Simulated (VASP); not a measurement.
Computed with PBE GGA, VASP's PBE PAW potentials (set 64) (plane waves; VASP).

The input files of a VASP run:

POSCAR:
```
Zn36O35
1.0
  4.9323206973  -8.5430314063   0.0000000000
  4.9323206973   8.5430314063   0.0000000000
  0.0000000000   0.0000000000  10.5847754337
Zn O
36 35
Cart
  1.6441052550  -0.9492247626   2.6461938584
  1.6441052550   0.9492247626   0.0000000000
  1.6441052550  -0.9492247626   7.9385815753
  1.6441052550   0.9492247626   5.2923877169
  3.2882105100   1.8984495252   2.6461938584
  3.2882154423   3.7969075934   0.0000000000
  3.2882105100   1.8984495252   7.9385815753
  3.2882154423   3.7969075934   5.2923877169
  4.9323206973   4.7461323560   2.6461938584
  4.9323206973   6.6445818811   0.0000000000
  4.9323206973   4.7461323560   7.9385815753
  4.9323206973   6.6445818811   5.2923877169
  3.2882154423  -3.7969075934   2.6461938584
  3.2882105100  -1.8984495252   0.0000000000
  3.2882154423  -3.7969075934   7.9385815753
  3.2666020130  -1.8978942281   5.2594055566
  4.8984060602  -0.9917092578   2.6076864454
  4.9323206973   0.9492333056   0.0000000000
  4.9323206973  -0.9492333056   7.9385815753
  4.8823464240   0.9446713268   5.3289263616
  6.5764308846   1.8984495252   2.6461938584
  6.5764259523   3.7969075934   0.0000000000
  6.5764308846   1.8984495252   7.9385815753
  6.5764259523   3.7969075934   5.2923877169
  4.9323206973  -6.6445818811   2.6461938584
  4.9323206973  -4.7461323560   0.0000000000
  4.9323206973  -6.6445818811   7.9385815753
  4.9323206973  -4.7461323560   5.2923877169
  6.5764259523  -3.7969075934   2.6461938584
  6.5764308846  -1.8984495252   0.0000000000
  6.5764259523  -3.7969075934   7.9385815753
  6.5590543188  -1.8993294574   5.3326627874
  8.2205361396  -0.9492247626   2.6461938584
  8.2205361396   0.9492247626   0.0000000000
  8.2205361396  -0.9492247626   7.9385815753
  8.2205361396   0.9492247626   5.2923877169
  1.6441052550  -0.9492247626   4.6678859663
  1.6441052550   0.9492247626   2.0216921078
  1.6441052550  -0.9492247626   9.9602736831
  1.6441052550   0.9492247626   7.3140798247
  3.2882105100   1.8984495252   4.6678859663
  3.2882154423   3.7969075934   2.0216921078
  3.2882105100   1.8984495252   9.9602736831
  3.2882154423   3.7969075934   7.3140798247
  4.9323206973   4.7461323560   4.6678859663
  4.9323206973   6.6445818811   2.0216921078
  4.9323206973   4.7461323560   9.9602736831
  4.9323206973   6.6445818811   7.3140798247
  3.2882154423  -3.7969075934   4.6678859663
  3.2882105100  -1.8984495252   2.0216921078
  3.2882154423  -3.7969075934   9.9602736831
  3.2882105100  -1.8984495252   7.3140798247
  4.9323206973   0.9492333056   2.0216921078
  4.9323206973  -0.9492333056   9.9602736831
  4.9323206973   0.9492333056   7.3140798247
  6.5764308846   1.8984495252   4.6678859663
  6.5764259523   3.7969075934   2.0216921078
  6.5764308846   1.8984495252   9.9602736831
  6.5764259523   3.7969075934   7.3140798247
  4.9323206973  -6.6445818811   4.6678859663
  4.9323206973  -4.7461323560   2.0216921078
  4.9323206973  -6.6445818811   9.9602736831
  4.9323206973  -4.7461323560   7.3140798247
  6.5764259523  -3.7969075934   4.6678859663
  6.5764308846  -1.8984495252   2.0216921078
  6.5764259523  -3.7969075934   9.9602736831
  6.5764308846  -1.8984495252   7.3140798247
  8.2205361396  -0.9492247626   4.6678859663
  8.2205361396   0.9492247626   2.0216921078
  8.2205361396  -0.9492247626   9.9602736831
  8.2205361396   0.9492247626   7.3140798247
```

INCAR:
```
NELMIN = 4
ENCUT = 400   # plane-wave cut-off (eV)
NSW = 60   # most ionic steps
ALGO = Fast   # Davidson, then RMM-DIIS
EDIFFG = -0.03   # ionic stop
LASPH = .True.
SYSTEM = Zn36O35
ISMEAR = 0
LORBIT = 10
LWAVE = .True.
MAGMOM = 71*0.0423
LREAL = Auto
GGA = PE
NELECT = 641.0
LMAXMIX = 4   # l cut-off of mixed one-centre charges
NELM = 100   # most electronic steps
ISYM = 0
PREC = Normal
ISIF = 2
EDIFF = 1E-5
IBRION = 2   # conjugate gradients
ISPIN = 2   # spin-polarised
NUPDOWN = 3
SIGMA = 0.05   # width (eV)
LCHARG = .False.
```

File KPOINTS:
```
Automatic mesh
0
Gamma
1 1 1
0 0 0
```

POTCAR, in this order: Zn O (PBE.64 set). Program: vasp_gam.

What VASP printed:

OSZICAR:
```
...
RMM:  16    -0.311522933068E+03   -0.98513E-05   -0.71278E-05  1100   0.135E-02
   1 F= -.31152293E+03 E0= -.31150642E+03  d E =-.311523E+03  mag=     3.0000
       N       E                     dE             d eps       ncg     rms          rms(c)
DAV:   1    -0.311538306458E+03   -0.15383E-01   -0.66485E+01  1712   0.153E+01    0.166E+00
RMM:   2    -0.311688222348E+03   -0.14992E+00   -0.16594E+00  1544   0.260E+00    0.133E+00
RMM:   3    -0.311694873375E+03   -0.66510E-02   -0.18471E-01  1544   0.916E-01    0.668E-01
RMM:   4    -0.311693141014E+03    0.17324E-02   -0.23274E-02  1617   0.348E-01    0.531E-01
RMM:   5    -0.311692083370E+03    0.10576E-02   -0.68845E-03  1544   0.167E-01    0.168E-01
RMM:   6    -0.311692228845E+03   -0.14548E-03   -0.19047E-03  1548   0.789E-02    0.111E-01
RMM:   7    -0.311692176509E+03    0.52336E-04   -0.45013E-04  1578   0.423E-02    0.386E-02
RMM:   8    -0.311692185357E+03   -0.88476E-05   -0.13709E-04  1446   0.187E-02    0.213E-02
RMM:   9    -0.311692184610E+03    0.74707E-06   -0.27352E-05  1029   0.883E-03
   2 F= -.31169218E+03 E0= -.31167803E+03  d E =-.169252E+00  mag=     3.0000
       N       E                     dE             d eps       ncg     rms          rms(c)
DAV:   1    -0.311692325163E+03   -0.13981E-03   -0.37268E+00  1728   0.362E+00    0.399E-01
RMM:   2    -0.311700280377E+03   -0.79552E-02   -0.90903E-02  1544   0.611E-01    0.328E-01
RMM:   3    -0.311700517936E+03   -0.23756E-03   -0.98584E-03  1544   0.212E-01    0.165E-01
RMM:   4    -0.311700376324E+03    0.14161E-03   -0.12083E-03  1606   0.751E-02    0.123E-01
RMM:   5    -0.311700315887E+03    0.60438E-04   -0.38616E-04  1527   0.374E-02    0.329E-02
RMM:   6    -0.311700322198E+03   -0.63114E-05   -0.81989E-05  1296   0.175E-02
   3 F= -.31170032E+03 E0= -.31168616E+03  d E =-.177389E+00  mag=     3.0000
       N       E                     dE             d eps       ncg     rms          rms(c)
DAV:   1    -0.311700191033E+03    0.12485E-03   -0.10325E-01  1720   0.606E-01    0.728E-02
RMM:   2    -0.311700428550E+03   -0.23752E-03   -0.26847E-03  1544   0.104E-01    0.596E-02
RMM:   3    -0.311700437481E+03   -0.89315E-05   -0.29648E-04  1508   0.366E-02    0.301E-02
RMM:   4    -0.311700434192E+03    0.32894E-05   -0.37041E-05  1142   0.134E-02
   4 F= -.31170043E+03 E0= -.31168627E+03  d E =-.177501E+00  mag=     3.0000
       N       E                     dE             d eps       ncg     rms          rms(c)
DAV:   1    -0.311705167284E+03   -0.47298E-02   -0.67503E+00  1616   0.485E+00    0.452E-01
RMM:   2    -0.311716705887E+03   -0.11539E-01   -0.12411E-01  1544   0.755E-01    0.335E-01
RMM:   3    -0.311717416304E+03   -0.71042E-03   -0.15344E-02  1544   0.274E-01    0.164E-01
RMM:   4    -0.311717391246E+03    0.25058E-04   -0.20951E-03  1583   0.111E-01    0.135E-01
RMM:   5    -0.311717329852E+03    0.61395E-04   -0.52542E-04  1544   0.520E-02    0.494E-02
RMM:   6    -0.311717342031E+03   -0.12179E-04   -0.15478E-04  1450   0.214E-02    0.264E-02
RMM:   7    -0.311717340690E+03    0.13411E-05   -0.27514E-05  1029   0.843E-03
   5 F= -.31171734E+03 E0= -.31170315E+03  d E =-.169065E-01  mag=     3.0000
       N       E                     dE             d eps       ncg     rms          rms(c)
DAV:   1    -0.311714895784E+03    0.24462E-02   -0.34002E+00  1616   0.344E+00    0.319E-01
RMM:   2    -0.311720793955E+03   -0.58982E-02   -0.63317E-02  1544   0.539E-01    0.239E-01
RMM:   3    -0.311721157273E+03   -0.36332E-03   -0.78355E-03  1544   0.195E-01    0.119E-01
RMM:   4    -0.311721141473E+03    0.15800E-04   -0.10708E-03  1582   0.792E-02    0.977E-02
RMM:   5    -0.311721109076E+03    0.32397E-04   -0.27294E-04  1530   0.374E-02    0.359E-02
RMM:   6    -0.311721115843E+03   -0.67665E-05   -0.81088E-05  1351   0.154E-02
   6 F= -.31172112E+03 E0= -.31170689E+03  d E =-.206817E-01  mag=     3.0000
       N       E                     dE             d eps       ncg     rms          rms(c)
DAV:   1    -0.311722751625E+03   -0.16425E-02   -0.34554E+00  1600   0.338E+00    0.276E-01
RMM:   2    -0.311728010035E+03   -0.52584E-02   -0.56411E-02  1544   0.480E-01    0.169E-01
RMM:   3    -0.311728327674E+03   -0.31764E-03   -0.70834E-03  1544   0.178E-01    0.957E-02
RMM:   4    -0.311728311937E+03    0.15737E-04   -0.85295E-04  1547   0.698E-02    0.698E-02
RMM:   5    -0.311728279245E+03    0.32691E-04   -0.20619E-04  1467   0.331E-02    0.284E-02
RMM:   6    -0.311728283506E+03   -0.42602E-05   -0.70392E-05  1298   0.147E-02
   7 F= -.31172828E+03 E0= -.31171407E+03  d E =-.716766E-02  mag=     3.0000
       N       E                     dE             d eps       ncg     rms          rms(c)
DAV:   1    -0.311697884644E+03    0.30395E-01   -0.19129E+01  1544   0.795E+00    0.662E-01
RMM:   2    -0.311727204165E+03   -0.29320E-01   -0.31519E-01  1544   0.113E+00    0.399E-01
RMM:   3    -0.311728999237E+03   -0.17951E-02   -0.39691E-02  1544   0.424E-01    0.228E-01
RMM:   4    -0.311728920966E+03    0.78271E-04   -0.48221E-03  1560   0.167E-01    0.163E-01
RMM:   5    -0.311728741071E+03    0.17989E-03   -0.11592E-03  1544   0.784E-02    0.654E-02
RMM:   6    -0.311728763615E+03   -0.22544E-04   -0.38329E-04  1521   0.349E-02    0.335E-02
RMM:   7    -0.311728760837E+03    0.27783E-05   -0.53053E-05  1123   0.142E-02
   8 F= -.31172876E+03 E0= -.31171456E+03  d E =-.764499E-02  mag=     3.0000
       N       E                     dE             d eps       ncg     rms          rms(c)
DAV:   1    -0.311724562382E+03    0.42012E-02   -0.44143E+00  1592   0.382E+00    0.309E-01
RMM:   2    -0.311731080018E+03   -0.65176E-02   -0.70112E-02  1544   0.530E-01    0.193E-01
RMM:   3    -0.311731469352E+03   -0.38933E-03   -0.87040E-03  1544   0.195E-01    0.105E-01
RMM:   4    -0.311731443662E+03    0.25690E-04   -0.10006E-03  1548   0.752E-02    0.785E-02
RMM:   5    -0.311731400839E+03    0.42823E-04   -0.24664E-04  1486   0.365E-02    0.321E-02
RMM:   6    -0.311731404537E+03   -0.36986E-05   -0.85210E-05  1340   0.163E-02
   9 F= -.31173140E+03 E0= -.31171719E+03  d E =-.102887E-01  mag=     3.0000
       N       E                     dE             d eps       ncg     rms          rms(c)
DAV:   1    -0.311732012911E+03   -0.61207E-03   -0.42732E+00  1616   0.368E+00    0.244E-01
RMM:   2    -0.311735102117E+03   -0.30892E-02   -0.34432E-02  1544   0.421E-01    0.206E-01
RMM:   3    -0.311735280584E+03   -0.17847E-03   -0.44216E-03  1544   0.150E-01    0.108E-01
RMM:   4    -0.311735240052E+03    0.40532E-04   -0.63964E-04  1546   0.626E-02    0.804E-02
RMM:   5    -0.311735215837E+03    0.24216E-04   -0.19092E-04  1514   0.306E-02    0.231E-02
RMM:   6    -0.311735219278E+03   -0.34419E-05   -0.44978E-05  1179   0.119E-02
  10 F= -.31173522E+03 E0= -.31172101E+03  d E =-.381474E-02  mag=     3.0000
       N       E                     dE             d eps       ncg     rms          rms(c)
DAV:   1    -0.311735190936E+03    0.24901E-04   -0.16303E-01  1696   0.720E-01    0.515E-02
RMM:   2    -0.311735315508E+03   -0.12457E-03   -0.13673E-03  1544   0.838E-02    0.417E-02
RMM:   3    -0.311735324072E+03   -0.85641E-05   -0.17948E-04  1489   0.301E-02    0.206E-02
RMM:   4    -0.311735323660E+03    0.41208E-06   -0.27463E-05   997   0.129E-02
  11 F= -.31173532E+03 E0= -.31172112E+03  d E =-.391912E-02  mag=     3.0000
       N       E                     dE             d eps       ncg     rms          rms(c)
DAV:   1    -0.311735021366E+03    0.30271E-03   -0.67513E-01  1616   0.157E+00    0.135E-01
RMM:   2    -0.311736062421E+03   -0.10411E-02   -0.11370E-02  1544   0.227E-01    0.954E-02
RMM:   3    -0.311736119709E+03   -0.57288E-04   -0.13826E-03  1544   0.818E-02    0.498E-02
RMM:   4    -0.311736112449E+03    0.72596E-05   -0.16934E-04  1508   0.315E-02    0.354E-02
RMM:   5    -0.311736106702E+03    0.57472E-05   -0.46290E-05  1253   0.161E-02
  12 F= -.31173611E+03 E0= -.31172189E+03  d E =-.783042E-03  mag=     3.0000
```

File OUTCAR:
```
------------------------ aborting loop because EDIFF is reached ----------------------------------------
  FORCE on cell =-STRESS in cart. coord.  units (eV):
  Direction    XX          YY          ZZ          XY          YZ          ZX
  --------------------------------------------------------------------------------------
  Total      -27.0231759    -26.4611909    -28.3300385     -0.0091785      0.0254771      0.0046800
  in kB      -48.5368979    -47.5275048    -50.8841816     -0.0164857      0.0457600      0.0084058
  external PRESSURE =     -48.9828614 kB  Pullay stress =       0.0000000 kB
  volume of cell :      892.02
      direct lattice vectors                 reciprocal lattice vectors
     4.932320697 -8.543031406  0.000000000     0.101372159 -0.058527234  0.000000000
     4.932320697  8.543031406  0.000000000     0.101372159  0.058527234  0.000000000
     0.000000000  0.000000000 10.584775434     0.000000000  0.000000000  0.094475316
  FREE ENERGIE OF THE ION-ELECTRON SYSTEM (eV)
  ---------------------------------------------------
  free  energy   TOTEN  =      -311.7361067017 eV

  energy  without entropy=     -311.7076794247  energy(sigma->0) =     -311.72189306

 total charge

# of ion       s       p       d       tot
------------------------------------------
    1        0.445   0.452   9.885  10.783
    2        0.447   0.450   9.881  10.777
    3        0.445   0.447   9.882  10.774
    4        0.444   0.450   9.886  10.780
    5        0.446   0.452   9.885  10.783
    6        0.447   0.450   9.881  10.778
    7        0.445   0.448   9.882  10.775
    8        0.444   0.446   9.882  10.772
    9        0.447   0.451   9.884  10.782
   10        0.447   0.450   9.881  10.777
   11        0.446   0.449   9.882  10.776
   12        0.443   0.446   9.882  10.772
   13        0.446   0.452   9.885  10.783
   14        0.446   0.449   9.881  10.776
   15        0.445   0.448   9.882  10.775
   16        0.474   0.420   9.851  10.745
   17        0.473   0.430   9.855  10.757
   18        0.446   0.449   9.881  10.776
   19        0.443   0.449   9.886  10.778
   20        0.475   0.421   9.851  10.747
   21        0.446   0.452   9.885  10.783
   22        0.447   0.450   9.881  10.777
   23        0.445   0.448   9.882  10.775
   24        0.444   0.447   9.882  10.773
   25        0.447   0.452   9.883  10.782
   26        0.447   0.450   9.881  10.778
   27        0.446   0.450   9.882  10.778
   28        0.444   0.450   9.887  10.781
   29        0.446   0.452   9.885  10.783
   30        0.446   0.449   9.881  10.776
   31        0.445   0.448   9.882  10.775
   32        0.474   0.421   9.851  10.746
   33        0.446   0.452   9.885  10.783
   34        0.447   0.450   9.881  10.778
   35        0.445   0.448   9.882  10.775
   36        0.444   0.450   9.887  10.780
   37        1.577   3.445   0.000   5.023
   38        1.577   3.450   0.000   5.027
   39        1.577   3.446   0.000   5.024
   40        1.577   3.449   0.000   5.026
   41        1.577   3.445   0.000   5.023
   42        1.576   3.450   0.000   5.027
   43        1.577   3.446   0.000   5.024
   44        1.577   3.448   0.000   5.025
   45        1.576   3.450   0.000   5.026
   46        1.576   3.450   0.000   5.026
   47        1.578   3.445   0.000   5.023
   48        1.577   3.448   0.000   5.025
   49        1.577   3.445   0.000   5.023
   50        1.577   3.447   0.000   5.024
   51        1.577   3.446   0.000   5.024
   52        1.576   3.446   0.000   5.022
   53        1.577   3.447   0.000   5.024
   54        1.577   3.446   0.000   5.024
   55        1.576   3.446   0.000   5.023
   56        1.577   3.446   0.000   5.023
   57        1.576   3.450   0.000   5.026
   58        1.577   3.446   0.000   5.024
   59        1.577   3.448   0.000   5.025
   60        1.575   3.452   0.000   5.028
   61        1.577   3.450   0.000   5.027
   62        1.578   3.446   0.000   5.024
   63        1.577   3.449   0.000   5.026
   64        1.577   3.445   0.000   5.023
   65        1.577   3.447   0.000   5.024
   66        1.577   3.446   0.000   5.024
   67        1.576   3.446   0.000   5.023
   68        1.577   3.445   0.000   5.023
   69        1.577   3.451   0.000   5.027
   70        1.577   3.446   0.000   5.024
   71        1.577   3.449   0.000   5.026
--------------------------------------------------
tot         71.342 136.743 355.662 563.747

 magnetization (x)

# of ion       s       p       d       tot
------------------------------------------
    1        0.008   0.000   0.007   0.016
    2        0.010   0.000   0.011   0.022
    3        0.009   0.000   0.008   0.017
    4        0.008  -0.000   0.005   0.012
    5        0.008   0.000   0.008   0.016
    6        0.010   0.000   0.011   0.021
    7        0.009   0.000   0.008   0.017
    8        0.010   0.002   0.004   0.015
    9        0.011   0.001   0.008   0.020
   10        0.010   0.000   0.011   0.021
...
```
(Selected blocks of OUTCAR.)

CONTCAR:
```
Zn36O35
   1.00000000000000
     4.9323206972999998   -8.5430314063000008    0.0000000000000000
     4.9323206972999998    8.5430314063000008    0.0000000000000000
     0.0000000000000000    0.0000000000000000   10.5847754337000008
  Zn              O
    36    35
Direct
     0.2203238062463558    0.1100624858574717    0.2495768130824466
     0.1107989356178812    0.2220273150041604    0.0003637617791393
     0.2214377087055992    0.1107749253112220    0.7509688408015627
     0.1093584015744010    0.2211399954694292    0.5016281999679240
     0.2205329359808926    0.4432708636989476    0.2497825629729545
     0.1112331226710120    0.5558238195930236    0.0006230097207681
     0.2211412044861795    0.4438551393619933    0.7514493695669079
     0.1111164289619425    0.5558586896674355    0.5009744907203078
     0.2222199339392221    0.7777458471241547    0.2506552308330262
     0.1111372011414947    0.8887294814609383    0.0004553784946586
     0.2222052199075877    0.7777680297210063    0.7507691987006845
     0.1110367647305139    0.8884724721194508    0.5009278968299690
     0.5564759071082437    0.1098872347611945    0.2496195439069267
     0.4439799623842970    0.2212155302192101    0.0005432041850396
     0.5559771185475179    0.1107308612757537    0.7509900249120824
     0.4396990061756984    0.2127770117180030    0.5022353673897298
     0.5553860138899165    0.4437917247168303    0.2412283133687830
     0.4442198241578216    0.5557761547203607    0.0008060107520315
     0.5553105419688711    0.4441047796838605    0.7522603105882562
     0.4390190638318394    0.5597937290308517    0.5030667312725823
     0.5564139450717249    0.7788645035708650    0.2500290171426651
     0.4442615530289453    0.8886838607633972    0.0004938180190370
     0.5559589850821752    0.7784886684877218    0.7512975781603664
     0.4438641155922287    0.8884096063864512    0.5009771837943954
     0.8887524193991422    0.1109239039856224    0.2501961846863315
     0.7778356782853272    0.2220402762855806    0.0004484847266096
     0.8888186099718010    0.1110069571573209    0.7509426932235458
     0.7781858694478032    0.2212729374900617    0.5017297063483118
     0.8896197478285353    0.4434098632419441    0.2498537937566337
     0.7783692632536865    0.5558042440098634    0.0006338084991226
     0.8892749732220516    0.4439289885733393    0.7513116275367405
     0.7869141474125855    0.5598146597817960    0.5029939680486136
     0.8892516460069639    0.7789989264311068    0.2499160384442365
     0.7778418316280068    0.8890859041917880    0.0007141083102324
     0.8891676154417242    0.7785562182901548    0.7512777941909916
     0.7780109158237750    0.8896586900906788    0.5018214750069306
     0.2229150505238439    0.1122514545930464    0.4396377421202726
     0.1109389753604660    0.2220367460813652    0.1899559011946946
     0.2228353362104889    0.1113357279796592    0.9403383278247684
     0.1112466321502574    0.2223350392109551    0.6904108907008959
     0.2226999096294253    0.4436552590109196    0.4397812140424840
     0.1111353063048072    0.5554709807306686    0.1904228320344407
     0.2229577271440560    0.4448717702057046    0.9407253255154098
     0.1109362237563883    0.5553085798924716    0.6899418166131936
     0.2220911552027277    0.7776515741614816    0.4400367110181754
     0.1106957949329660    0.8884507970785349    0.1903132003114944
     0.2222464392304279    0.7777768531207812    0.9401682165072512
     0.1108485122950400    0.8888790360410385    0.6898995224048523
     0.5558672654777247    0.1120772807419026    0.4396351269351457
     0.4447281588272805    0.2225722246479013    0.1928693932752452
     0.5551711697246370    0.1112472544520942    0.9403358842330241
     0.4450429938468943    0.2233935971994131    0.6883013302567285
     0.4448532449667957    0.5546356727119837    0.1930731225031564
     0.5554554175866545    0.4441728756953159    0.9420556476353176
     0.4448811047788903    0.5547150046220204    0.6890225928947639
     0.5554987741883464    0.7761687992204959    0.4400233289723745
     0.4444559139608476    0.8883569246410348    0.1903269402547766
     0.5551683545304157    0.7769421831441441    0.9405817572992394
     0.4446518399029588    0.8888691336731920    0.6899065603881854
     0.8884312671305385    0.1105801816023632    0.4396965245281176
     0.7777439655661524    0.2221298440880731    0.1900074522530501
     0.8887920310591552    0.1109755561448297    0.9402925635787664
     0.7776641857673344    0.2223378396455182    0.6904690208741281
     0.8872927349961981    0.4437631448142873    0.4398683461241198
     0.7767234185373146    0.5547659897881204    0.1929365497124711
     0.8886360780734288    0.4448001586412538    0.9406165216188122
     0.7763041704698589    0.5547492885096624    0.6890372049856734
     0.8871197173256229    0.7762881428697166    0.4399353857746673
     0.7776177484437007    0.8886653751667973    0.1902018899631789
     0.8884532130759086    0.7770299871247419    0.9405899625296744
     0.7775097504986870    0.8885134234955163    0.6905266533809953
```

At this cut-off the stress carries a Pulay error, which pulls relaxed volumes low. The cell is charged, with a uniform compensating background. The supercell is sampled at Γ alone, which is coarse: total energies, pressure and levels can be off, energies of defects by several tenths of an eV.

The cell is a supercell with a defect, built from ZnO (wurtzite): vac_O, charge +1. NUPDOWN holds the total moment at 3 μB, so the energy and relaxed geometry are those of an excited high-spin state. The ground state of this vacancy has one unpaired electron.
